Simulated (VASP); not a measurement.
Calculation: SCAN meta-GGA, VASP's PBE PAW potentials (set 64) (plane waves; VASP 6.6.1).

VASP ran on this input.

### POSCAR
```
Mg2Si
1
    0.0000000000     3.1563728066     3.1563728066
    3.1563728066     0.0000000000     3.1563728066
    3.1563728066     3.1563728066    -0.0000000000
Mg Si
2 1
Direct
  0.2500000000   0.2500000000   0.2500000000
  0.7500000000   0.7500000000   0.7500000000
  1.0000000000   1.0000000000   0.0000000000
```

### INCAR
```
ALGO = Normal
EDIFF = 1E-7
ENCUT = 520
ISIF = 2
ISMEAR = -5
LASPH = .TRUE.
LCHARG = .FALSE.
LMIXTAU = .TRUE.
LORBIT = 11
LREAL = .FALSE.
LWAVE = .FALSE.
METAGGA = SCAN
NEDOS = 601
NELM = 100
PREC = Accurate
SYSTEM = Mg2Si
```

### KPOINTS
```
kpoints
0
gamma
 7 7 7
```

**KPOINTS_OPT**
```
k-points along high-symmetry lines
10
Line-mode
Reciprocal
  0.000000   0.000000   0.000000 ! GAMMA
  0.500000   0.000000   0.500000 ! X

  0.500000   0.000000   0.500000 ! X
  0.625000   0.250000   0.625000 ! U

  0.375000   0.375000   0.750000 ! K
  0.000000   0.000000   0.000000 ! GAMMA

  0.000000   0.000000   0.000000 ! GAMMA
  0.500000   0.500000   0.500000 ! L

  0.500000   0.500000   0.500000 ! L
  0.500000   0.250000   0.750000 ! W

  0.500000   0.250000   0.750000 ! W
  0.500000   0.000000   0.500000 ! X
```

POTCAR, in this order: Mg Si (PBE.64 set). Program: vasp_std.

The run wrote:

**OSZICAR**
```
       N       E                     dE             d eps       ncg     rms          rms(c)
DAV:   1    -0.511154401588E+01   -0.51115E+01   -0.28973E+03   320   0.756E+02
DAV:   2    -0.212488068732E+02   -0.16137E+02   -0.15795E+02   416   0.683E+01
DAV:   3    -0.216767340918E+02   -0.42793E+00   -0.42793E+00   448   0.125E+01
DAV:   4    -0.216783601833E+02   -0.16261E-02   -0.16261E-02   464   0.867E-01
DAV:   5    -0.216783635407E+02   -0.33574E-05   -0.33574E-05   456   0.410E-02    0.426E+00
DAV:   6    -0.203869408254E+02    0.12914E+01   -0.16260E+00   376   0.752E+00    0.255E+00
DAV:   7    -0.204915344711E+02   -0.10459E+00   -0.46772E-01   328   0.811E+00    0.133E+00
DAV:   8    -0.205202210905E+02   -0.28687E-01   -0.32166E-01   344   0.627E+00    0.243E-01
DAV:   9    -0.205149133126E+02    0.53078E-02   -0.47318E-02   336   0.297E+00    0.134E-01
DAV:  10    -0.205292209421E+02   -0.14308E-01   -0.33189E-02   328   0.288E+00    0.753E-02
DAV:  11    -0.205185346212E+02    0.10686E-01   -0.33616E-02   336   0.298E+00    0.383E-02
DAV:  12    -0.205194642782E+02   -0.92966E-03   -0.36484E-03   336   0.927E-01    0.295E-02
DAV:  13    -0.205196257388E+02   -0.16146E-03   -0.95488E-04   336   0.523E-01    0.137E-02
DAV:  14    -0.205192937902E+02    0.33195E-03   -0.10304E-03   336   0.530E-01    0.111E-02
DAV:  15    -0.205194068406E+02   -0.11305E-03   -0.36163E-04   336   0.284E-01    0.387E-03
DAV:  16    -0.205194027959E+02    0.40447E-05   -0.55431E-06   472   0.357E-02    0.199E-03
DAV:  17    -0.205194028865E+02   -0.90578E-07   -0.38309E-07   368   0.103E-02
   1 F= -.20519403E+02 E0= -.20519403E+02  d E =0.000000E+00
       N       E                     dE             ncg
       N       E                     dE             ncg
       N       E                     dE             ncg
```

OUTCAR:
```
------------------------ aborting loop because EDIFF is reached ----------------------------------------
  FORCE on cell =-STRESS in cart. coord.  units (eV):
  Direction    XX          YY          ZZ          XY          YZ          ZX
  --------------------------------------------------------------------------------------
  Total        0.0123322      0.0123322      0.0123322     -0.0000000      0.0000000     -0.0000000
  in kB        0.3141641      0.3141641      0.3141641     -0.0000000      0.0000000     -0.0000000
  external PRESSURE =       0.3141641 kB  Pullay stress =       0.0000000 kB
  volume of cell :       62.89
      direct lattice vectors                 reciprocal lattice vectors
     0.000000000  3.156372807  3.156372807    -0.158409678  0.158409678  0.158409678
     3.156372807  0.000000000  3.156372807     0.158409678 -0.158409678  0.158409678
     3.156372807  3.156372807  0.000000000     0.158409678  0.158409678 -0.158409678
 POSITION                                       TOTAL-FORCE (eV/Angst)
 -----------------------------------------------------------------------------------
      1.57819      1.57819      1.57819        -0.000000     -0.000000     -0.000000
      4.73456      4.73456      4.73456         0.000000      0.000000      0.000000
      0.00000      0.00000      0.00000        -0.000000     -0.000000      0.000000
 -----------------------------------------------------------------------------------
    total drift:                               -0.000000      0.000000     -0.000000
  FREE ENERGIE OF THE ION-ELECTRON SYSTEM (eV)
  ---------------------------------------------------
  free  energy   TOTEN  =       -20.5194028865 eV

  energy  without entropy=      -20.5194028865  energy(sigma->0) =      -20.51940289

 total charge

# of ion       s       p       d       tot
------------------------------------------
    1        0.171   0.145   0.024   0.341
    2        0.171   0.145   0.024   0.341
    3        0.742   0.999   0.000   1.742
--------------------------------------------------
tot          1.085   1.290   0.048   2.423
```
(Selected blocks of OUTCAR.)

The compound is Mg2Si in the antifluorite structure. It was relaxed first.
